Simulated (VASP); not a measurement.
VASP runs on CdPPd5 (space group P4/mmm) share one base input (PBEsol GGA, plane waves, VASP's PBE PAW potentials (set 64)) and change the settings named in each case.

File KPOINTS:
```
K-points
0
G
  7 7 4
```

INCAR:
```
! general
SYSTEM  = CdPPd5
PREC    = Accurate
ENCUT   = 300   ! plane-wave cut-off (eV)
LREAL   = .FALSE.
LASPH   = .TRUE.   ! aspherical one-centre terms

! electronic loop
EDIFF   = 1E-6
NELM    = 100   ! most electronic steps
ALGO    = Normal
LMAXMIX = 4

! smearing
ISMEAR  = -1
SIGMA   = 0.1   ! width (eV)

! functional
GGA     = PS

! ions
ISIF    = 2

! output
LWAVE   = .FALSE.
LCHARG  = .FALSE.
```

### POSCAR
```
CdPPd5
1.0
  3.8994170000   0.0000000000   0.0000000000
  0.0000000000   3.8994170000   0.0000000000
  0.0000000000   0.0000000000   6.9343120000
Cd P Pd
1 1 5
Direct
  0.5000000000   0.5000000000   0.0000000000
  0.0000000000   0.0000000000   0.5000000000
  0.0000000000   0.0000000000   0.0000000000
  0.5000000000   0.0000000000   0.6992800000
  0.5000000000   0.0000000000   0.3007200000
  0.0000000000   0.5000000000   0.6992800000
  0.0000000000   0.5000000000   0.3007200000
```

POTCAR, in this order: Cd P Pd (PBE.64 set). Program: vasp_std.

```
change                                                                                                                                                                          E(σ→0) (eV/atom)  pressure (GPa)  largest force (eV/Å)  −TS (eV)
------------------------------------------------------------------------------------------------------------------------------------------------------------------------------  ----------------  --------------  --------------------  --------
base run                                                                                                                                                                                 -5.7386            0.96                 0.023   -0.0800
GGA removed, POTCAR Cd P Pd (LDA.64 set)                                                                                                                                                 -6.2084               ?                     ?   -0.0800
GGA_COMPAT = .FALSE., LNONCOLLINEAR = .TRUE., LSORBIT = .TRUE., MAGMOM = 0.0 0.0 0.0 0.0 0.0 0.0 0.0 0.0 0.0 0.0 0.0 0.0 0.0 0.0 0.0 0.0 0.0 0.0 0.0 0.0 0.0, program vasp_ncl           -5.7682               ?                     ?         ?
KPOINTS 4×4×3 Γ-centred mesh                                                                                                                                                             -5.7371            0.80                 0.039   -0.0788
```

**Question.** Fill in the missing entries.

**Answer.** 
- GGA removed, POTCAR Cd P Pd (LDA.64 set), pressure (GPa): -3.64
- GGA removed, POTCAR Cd P Pd (LDA.64 set), largest force (eV/Å): 0.037
- GGA_COMPAT = .FALSE., LNONCOLLINEAR = .TRUE., LSORBIT = .TRUE., MAGMOM = 0.0 0.0 0.0 0.0 0.0 0.0 0.0 0.0 0.0 0.0 0.0 0.0 0.0 0.0 0.0 0.0 0.0 0.0 0.0 0.0 0.0, program vasp_ncl, pressure (GPa): 0.95
- GGA_COMPAT = .FALSE., LNONCOLLINEAR = .TRUE., LSORBIT = .TRUE., MAGMOM = 0.0 0.0 0.0 0.0 0.0 0.0 0.0 0.0 0.0 0.0 0.0 0.0 0.0 0.0 0.0 0.0 0.0 0.0 0.0 0.0 0.0, program vasp_ncl, largest force (eV/Å): 0.030
- GGA_COMPAT = .FALSE., LNONCOLLINEAR = .TRUE., LSORBIT = .TRUE., MAGMOM = 0.0 0.0 0.0 0.0 0.0 0.0 0.0 0.0 0.0 0.0 0.0 0.0 0.0 0.0 0.0 0.0 0.0 0.0 0.0 0.0 0.0, program vasp_ncl, −TS (eV): -0.0808

Energies of different potentials or functionals have different zeros.  At 300 eV the pressure can carry a Pulay error.

Left out are runs that ran out of time, are held back, or changed the cell or the kind of run, fixed moments of cells without a moment, rows past the twelfth, gaps on odd meshes, pressures of charged cells and columns that move by less than the noise.

The structure comes from a computed database's CdPPd5 entry; how it stands against other phases isn't given here. The cell was not relaxed at this level, its lattice was scaled by up to 2.5 %.
